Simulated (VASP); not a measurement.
# Interstitial N in Cu

Wanted: what interstitial N costs in Cu and how the lattice relaxes round it.

Program: VASP 6.6.1. Level of theory: PBEsol; plane waves and PAW (Cu), in the first sound run; inputs show where later runs differ. Results are calculated unless marked as measured.

This is a report of a sequence of runs, with most program output left out.

## Step 1: The host crystal

The structure is cubic, space group Fm-3m (No. 225). Conventional cell: a = 3.610 Å, b = 3.610 Å, c = 3.610 Å, α = 90.00°, β = 90.00°, γ = 90.00°. Nearest to Cu lie 12 Cu at 2.55 Å.

## Step 2: The host at zero pressure

Cell and atoms are relaxed first, so that later runs start from this functional's own cell.

INCAR

```
SYSTEM = Cu
PREC = Accurate
ENCUT = 400
EDIFF = 1E-06
NELM = 120
ISMEAR = 1
SIGMA = 0.15
LREAL = .FALSE.
ALGO = Normal
GGA = PS
NBANDS = 11
LASPH = .TRUE.
LORBIT = 11
LWAVE = .FALSE.
LCHARG = .FALSE.
KPAR = 8
IBRION = 2
NSW = 40
ISIF = 3
EDIFFG = -0.02
POTIM = 0.4
```

POSCAR

```
Cu
1.0
    0.0000000000      1.8050000000      1.8050000000
    1.8050000000      0.0000000000      1.8050000000
    1.8050000000      1.8050000000      0.0000000000
Cu
1
Direct
    0.0000000000      0.0000000000      0.0000000000
```

KPOINTS

```
Automatic mesh
0
Gamma
16 16 16
0 0 0
```

Potentials, in the order of the species: Cu (PBE family, release 64).

Launch:

```bash
> mpirun -np 8 vasp_std
```

It took 4 s on 8 MPI ranks of AMD EPYC 9R45, shared host; peak memory 0.81 GiB; 24 s of CPU time.

This run has no spin polarisation. Its electron count is odd, so without a moment it is a metal by construction. The PAW data sets were made with PBE, which is usual practice but a small mismatch for other functionals. The run keeps the 48 symmetry operations of its start, so it cannot find a distortion of lower symmetry.

Relaxation path:

| step | energy less that of the first step (eV) | largest force (eV/Å) | pressure (GPa) | volume (Å³) |
| --- | --- | --- | --- | --- |
| 1 | 0.0000 | 0.0000 | -5.92 | 11.76 |
| 2 | -0.0079 | 0.0000 | 2.04 | 11.18 |
| 3 | -0.0087 | 0.0000 | 0.00 | 11.31 |

| conventional cell, symmetrised | before | after | change |
| --- | --- | --- | --- |
| a (Å) | 3.610 | 3.563 | -1.3 % |
| b (Å) | 3.610 | 3.563 | -1.3 % |
| c (Å) | 3.610 | 3.563 | -1.3 % |
| volume (Å³/atom) | 11.76 | 11.31 | -3.8 % |

Final coordinates:

```xyz
1
Lattice="0.0000 1.7816 1.7816 1.7816 0.0000 1.7816 1.7816 1.7816 0.0000" Properties=species:S:1:pos:R:3 pbc="T T T"
Cu    0.0000    0.0000    0.0000
```

This step gave:

```yaml
electronic_cycles: 26
electrons: 11
free_energy_toten: -4.311 eV
fermi_energy: 7.904 eV
metallic: yes
```

The run ended after 3 ionic steps, 0.009 eV below its first step, once forces and stress met EDIFFG = -0.02.

## Step 3: The perfect supercell

System of this step: Cu. The structure is cubic, space group Fm-3m (No. 225). Conventional cell: a = 3.563 Å, b = 3.563 Å, c = 3.563 Å, α = 90.00°, β = 90.00°, γ = 90.00°. Cu has 12 Cu at 2.52 Å nearest.

The same cell, mesh and cutoff without the defect give the energy to subtract and, in a gapped host, the band edges to count from, so that most errors cancel.

INCAR

```
SYSTEM = Cu
PREC = Normal
ENCUT = 400
EDIFF = 1E-05
NELM = 120
ISMEAR = 1
SIGMA = 0.2
LREAL = Auto
ALGO = Fast
GGA = PS
NBANDS = 208
LASPH = .TRUE.
LORBIT = 11
LWAVE = .FALSE.
LCHARG = .FALSE.
KPAR = 4
NCORE = 2
```

POSCAR

```
Cu
1.0
    7.1264299548      0.0000000000      0.0000000000
    0.0000000000      7.1264299548      0.0000000000
    0.0000000000      0.0000000000      7.1264299548
Cu
32
Direct
    0.5000000000      0.0000000000      0.0000000000
    0.7500000000      0.2500000000      0.0000000000
    0.7500000000      0.0000000000      0.2500000000
    0.0000000000      0.0000000000      0.0000000000
    0.2500000000      0.2500000000      0.0000000000
    0.5000000000      0.5000000000      0.0000000000
    0.7500000000      0.7500000000      0.0000000000
    0.2500000000      0.0000000000      0.2500000000
    0.5000000000      0.2500000000      0.2500000000
    0.7500000000      0.5000000000      0.2500000000
    0.5000000000      0.0000000000      0.5000000000
    0.7500000000      0.2500000000      0.5000000000
    0.7500000000      0.0000000000      0.7500000000
    0.0000000000      0.5000000000      0.0000000000
    0.2500000000      0.7500000000      0.0000000000
    0.0000000000      0.2500000000      0.2500000000
    0.2500000000      0.5000000000      0.2500000000
    0.5000000000      0.7500000000      0.2500000000
    0.0000000000      0.0000000000      0.5000000000
    0.2500000000      0.2500000000      0.5000000000
    0.5000000000      0.5000000000      0.5000000000
    0.7500000000      0.7500000000      0.5000000000
    0.2500000000      0.0000000000      0.7500000000
    0.5000000000      0.2500000000      0.7500000000
    0.7500000000      0.5000000000      0.7500000000
    0.0000000000      0.7500000000      0.2500000000
    0.0000000000      0.5000000000      0.5000000000
    0.2500000000      0.7500000000      0.5000000000
    0.0000000000      0.2500000000      0.7500000000
    0.2500000000      0.5000000000      0.7500000000
    0.5000000000      0.7500000000      0.7500000000
    0.0000000000      0.7500000000      0.7500000000
```

KPOINTS

```
Automatic mesh
0
Monkhorst-Pack
5 5 5
0 0 0
```

Launch:

```bash
> mpirun -np 8 vasp_std
```

Elapsed: 34 s, on 8 MPI ranks; peak memory 2.3 GiB; 3.7 min of CPU time.

Numbers from this step:

```
electronic cycles       : 15
electrons               : 352
free energy (TOTEN)     : -137.9001 eV
energy at zero smearing : -137.8977 eV
Fermi energy            : 7.867 eV
```

The host is treated as a metal, as its relaxation found a gap under 0.3 eV or none, and only the neutral defect is run.

## Step 4: Relaxing the atoms

This step: PBEsol; plane waves and PAW (N) (VASP 6.6.1).

System of this step: N2. The cell holds 2 atoms: 2 N. Its edges and angles: a = 11.000 Å, b = 11.500 Å, c = 14.000 Å, α = 90.0°, β = 90.0°, γ = 90.0°. Vacuum lies along a, b and c.

The reference for N is the N2 molecule, relaxed in a box at the cutoff of the large cell.

INCAR

```
SYSTEM = N
PREC = Normal
ENCUT = 400
EDIFF = 1E-05
NELM = 120
ISMEAR = 0
SIGMA = 0.01
LREAL = Auto
ALGO = Fast
GGA = PS
NBANDS = 11
LORBIT = 11
LWAVE = .FALSE.
LCHARG = .FALSE.
NCORE = 8
LASPH = .TRUE.
IBRION = 2
NSW = 20
ISIF = 2
EDIFFG = -0.03
POTIM = 0.4
MAXMIX = 40
ISYM = 0
```

POSCAR

```
N
1.0
   11.0000000000      0.0000000000      0.0000000000
    0.0000000000     11.5000000000      0.0000000000
    0.0000000000      0.0000000000     14.0000000000
N
2
Direct
    0.5000000000      0.5000000000      0.4607142900
    0.5000000000      0.5000000000      0.5392857100
```

KPOINTS

```
Automatic mesh
0
Gamma
1 1 1
0 0 0
```

The projector-augmented-wave data sets are N (PBE family, release 64).

Launch:

```bash
> mpirun -np 8 vasp_gam
```

Elapsed: 4.6 s, on 8 MPI ranks; peak memory 1.2 GiB.

Relaxation path:

| step | energy less that of the first step (eV) | largest force (eV/Å) |
| --- | --- | --- |
| 1 | 0.0000 | 2.5480 |
| 2 | 1.5912 | 14.0802 |
| 3 | -0.0195 | 0.2210 |
| 4 | -0.0196 | 0.0111 |

Final coordinates:

```
N
1.0
    11.00000    0.00000    0.00000
     0.00000   11.50000    0.00000
     0.00000    0.00000   14.00000
N
2
Direct
  0.50000 0.50000 0.46015
  0.50000 0.50000 0.53985
```

This step gave:

| Quantity | Value |
| --- | --- |
| electronic cycles | 43 |
| electrons | 10 |
| free energy (TOTEN) | -17.03 eV |
| gap between the highest filled and lowest empty level | 7.996 eV |

The run ended after 4 ionic steps, 0.020 eV below its first step, once the forces on the free atoms met EDIFFG = -0.03.

Energy at zero smearing: -17.03300 eV.

## Step 5: The defect cell

This step: PBEsol, no spin polarisation; plane waves and PAW (Cu, N) (VASP 6.6.1).

System of this step: Cu32N. The cell holds 33 atoms: 32 Cu and 1 N. Cell: a = 7.126 Å, b = 7.126 Å, c = 7.126 Å, α = 90.0°, β = 90.0°, γ = 90.0°. It derives from Cu. Nearest the centre at fractional (0.250, 0.250, 0.250): N33 at 0.00 Å, Cu8 at 1.78 Å, Cu16 at 1.78 Å, Cu5 at 1.78 Å, Cu20 at 1.78 Å, Cu17 at 1.78 Å, Cu9 at 1.78 Å, Cu6 at 3.09 Å.

The host is treated as a metal, since its gap is under 0.3 eV or closed. The run keeps 48 symmetry operations, which cuts the number of k-points but bars distortions that break them. The atoms relax at the host's fixed cell.

INCAR

```
SYSTEM = Cu32N
PREC = Normal
ENCUT = 400
EDIFF = 1E-05
NELM = 120
ISMEAR = 1
SIGMA = 0.2
LREAL = Auto
ALGO = Fast
GGA = PS
NBANDS = 208
LASPH = .TRUE.
LORBIT = 11
LWAVE = .FALSE.
LCHARG = .TRUE.
KPAR = 4
NCORE = 2
IBRION = 2
NSW = 50
ISIF = 2
EDIFFG = -0.03
POTIM = 0.4
MAXMIX = 40
ISYM = 2
```

POSCAR

```
Cu32N
1.0
    7.1264299548      0.0000000000      0.0000000000
    0.0000000000      7.1264299548      0.0000000000
    0.0000000000      0.0000000000      7.1264299548
Cu N
32 1
Direct
    0.5000000000      0.0000000000      0.0000000000
    0.7500000000      0.2500000000      0.0000000000
    0.7500000000      0.0000000000      0.2500000000
    0.0000000000      0.0000000000      0.0000000000
    0.2500000000      0.2500000000      0.0000000000
    0.5000000000      0.5000000000      0.0000000000
    0.7500000000      0.7500000000      0.0000000000
    0.2500000000      0.0000000000      0.2500000000
    0.5000000000      0.2500000000      0.2500000000
    0.7500000000      0.5000000000      0.2500000000
    0.5000000000      0.0000000000      0.5000000000
    0.7500000000      0.2500000000      0.5000000000
    0.7500000000      0.0000000000      0.7500000000
    0.0000000000      0.5000000000      0.0000000000
    0.2500000000      0.7500000000      0.0000000000
    0.0000000000      0.2500000000      0.2500000000
    0.2500000000      0.5000000000      0.2500000000
    0.5000000000      0.7500000000      0.2500000000
    0.0000000000      0.0000000000      0.5000000000
    0.2500000000      0.2500000000      0.5000000000
    0.5000000000      0.5000000000      0.5000000000
    0.7500000000      0.7500000000      0.5000000000
    0.2500000000      0.0000000000      0.7500000000
    0.5000000000      0.2500000000      0.7500000000
    0.7500000000      0.5000000000      0.7500000000
    0.0000000000      0.7500000000      0.2500000000
    0.0000000000      0.5000000000      0.5000000000
    0.2500000000      0.7500000000      0.5000000000
    0.0000000000      0.2500000000      0.7500000000
    0.2500000000      0.5000000000      0.7500000000
    0.5000000000      0.7500000000      0.7500000000
    0.0000000000      0.7500000000      0.7500000000
    0.2500000000      0.2500000000      0.2500000000
```

KPOINTS

```
Automatic mesh
0
Monkhorst-Pack
5 5 5
0 0 0
```

PAW data sets: Cu and N (PBE family, release 64).

Launch:

```bash
> mpirun -np 8 vasp_std
```

Run time: 3 min. Hardware: 8 MPI ranks; peak memory 2.7 GiB.

This run has no spin polarisation, although Cu can carry a moment. Its electron count is odd, so without a moment it is a metal by construction.

The steps of the relaxation:

| step | energy less that of the first step (eV) | largest force (eV/Å) |
| --- | --- | --- |
| 1 | 0.0000 | 2.9212 |
| 2 | -0.9448 | 0.2989 |
| 3 | -0.9451 | 0.3077 |
| 4 | -0.9855 | 0.1451 |
| 5 | -0.9992 | 0.0965 |
| 6 | -0.9991 | 0.0986 |
| 7 | -1.0018 | 0.0426 |
| 8 | -1.0023 | 0.0316 |
| 9 | -1.0023 | 0.0201 |

The atoms that moved most (Å):

| atom | dx | dy | dz | length |
| --- | --- | --- | --- | --- |
| Cu8 | 0.000 | -0.122 | 0.000 | 0.122 |
| Cu5 | 0.000 | 0.000 | -0.122 | 0.122 |
| Cu16 | -0.122 | 0.000 | 0.000 | 0.122 |
| Cu9 | 0.122 | 0.000 | 0.000 | 0.122 |
| Cu20 | 0.000 | 0.000 | 0.122 | 0.122 |
| Cu17 | 0.000 | 0.122 | 0.000 | 0.122 |
| Cu6 | 0.019 | 0.019 | -0.019 | 0.032 |
| Cu14 | -0.019 | 0.019 | -0.019 | 0.032 |

The relaxed structure:

```xyz
33
Lattice="7.1264 0.0000 0.0000 0.0000 7.1264 0.0000 0.0000 0.0000 7.1264" Properties=species:S:1:pos:R:3 pbc="T T T"
Cu    3.5820   -0.0188   -0.0188
Cu    5.3448    1.7816   -0.0239
Cu    5.3448   -0.0239    1.7816
Cu   -0.0188   -0.0188   -0.0188
Cu    1.7816    1.7816   -0.1217
Cu    3.5820    3.5820   -0.0188
Cu    5.3448    5.3448   -0.0056
Cu    1.7816   -0.1217    1.7816
Cu    3.6849    1.7816    1.7816
Cu    5.3448    3.5871    1.7816
Cu    3.5820   -0.0188    3.5820
Cu    5.3448    1.7816    3.5871
Cu    5.3448   -0.0056    5.3448
Cu   -0.0188    3.5820   -0.0188
Cu    1.7816    5.3448   -0.0239
Cu   -0.1217    1.7816    1.7816
Cu    1.7816    3.6849    1.7816
Cu    3.5871    5.3448    1.7816
Cu   -0.0188   -0.0188    3.5820
Cu    1.7816    1.7816    3.6849
Cu    3.5820    3.5820    3.5820
Cu    5.3448    5.3448    3.5688
Cu    1.7816   -0.0239    5.3448
Cu    3.5871    1.7816    5.3448
Cu    5.3448    3.5688    5.3448
Cu   -0.0239    5.3448    1.7816
Cu   -0.0188    3.5820    3.5820
Cu    1.7816    5.3448    3.5871
Cu   -0.0239    1.7816    5.3448
Cu    1.7816    3.5871    5.3448
Cu    3.5688    5.3448    5.3448
Cu   -0.0056    5.3448    5.3448
N     1.7816    1.7816    1.7816
```

Numbers from this step:

| Quantity | Value |
| --- | --- |
| electronic cycles | 80 |
| electrons | 357 |
| free energy (TOTEN) | -144.4835 eV |
| energy at zero smearing | -144.4992 eV |
| Fermi energy | 8.219 eV |

Valence density in the ac plane at fractional y = 0.250, through the centre, with atoms of Cu and N within 0.45 Å of it. It is the smooth field of the valence electrons, not physical close to the nuclei.

Ten even steps from '_' (0 e/Å³) to '@' (15 e/Å³), each cell a mean:
```
______..**%%--____________..++##--______
________::--..______________....________
________________________________________
==..______________::==..______________--
@@--____________..**@@==____________..##
**::____________..==##--____________..++
..________________....________________..
__________..____________________________
______..==**::______________--==..______
______..##@@==____________..##@@==______
________--==::____________..==**::______
____________________________....________
________________________________________
--..____....______::==::____________..--
%%::____..::..____==@@**..__________--%%
**..____......____--##==____________::**
..__________________....______________..
________________________________________
________..::..______________::--..______
______..**%%--____________..**@@==______
```
Columns run along a (7.1 Å), rows up along c (7.1 Å). Atoms in or near the plane, at fractional coordinates: Cu at (0.75, 0.00), Cu at (0.25, 0.98), Cu at (0.52, 0.25), Cu at (0.75, 0.50), Cu at (0.98, 0.25), Cu at (0.25, 0.52), Cu at (0.50, 0.75), Cu at (0.00, 0.75), N at (0.25, 0.25).

The run ended after 9 ionic steps, 1.002 eV below its first step, once the forces on the free atoms met EDIFFG = -0.03.

N is held at its start by the symmetry kept, and its nearest atoms are 6 Cu at 1.90 Å.

## Step 6: Formation energies

This step: point defect, PBEsol; plane waves and PAW (VASP 6.6.1).

This step runs nothing: it gathers the runs above.

Numbers from this step:

```
formation energy of the neutral defect : 1.915 eV
```

Formation energy:

| formation energy (eV) | largest move (Å) |
| --- | --- |
| 1.915 | 0.1217 |

E_f is E(defect cell) less E(perfect cell), corrected for the atoms exchanged with their references.

References, in eV an atom: N -8.517 (N2 molecule) and Cu -4.309 (the host). They were run at the supercell's cutoff and functional, without U, and count both elements from their own phases.

## Step 7: Outcome

| Quantity | Value |
| --- | --- |
| formation energy at charge 0 | 1.915 eV |

In words: Interstitial N costs 1.92 eV at the one site run, which need not be the lowest, with every exchanged atom at the energy of its element. N is held at its start by the symmetry kept, and its nearest atoms are 6 Cu at 1.90 Å. With metallic smearing the value can move by tenths of an eV with the k mesh. The supercell of 32 atoms is small, so interactions between images remain.

[Lines on the potential files, build, host, timing and source positions are cut from VASP's logs without a mark.]

[Logs are printed without paths, hosts, clocks, repeated set-up lines and the standing remarks that a program may print on its own settings, such as how far it seeks lower states.]

[Hosts, paths, dates, database ids (printed as entryN), source tags and the programs' standing remarks are cut or masked in the printed files.]

[Runs that stopped without an error message from VASP are left out.]

[In band tables of VASP the shares of atoms and orbitals are scaled to a sum of 1 inside the atoms' spheres.]
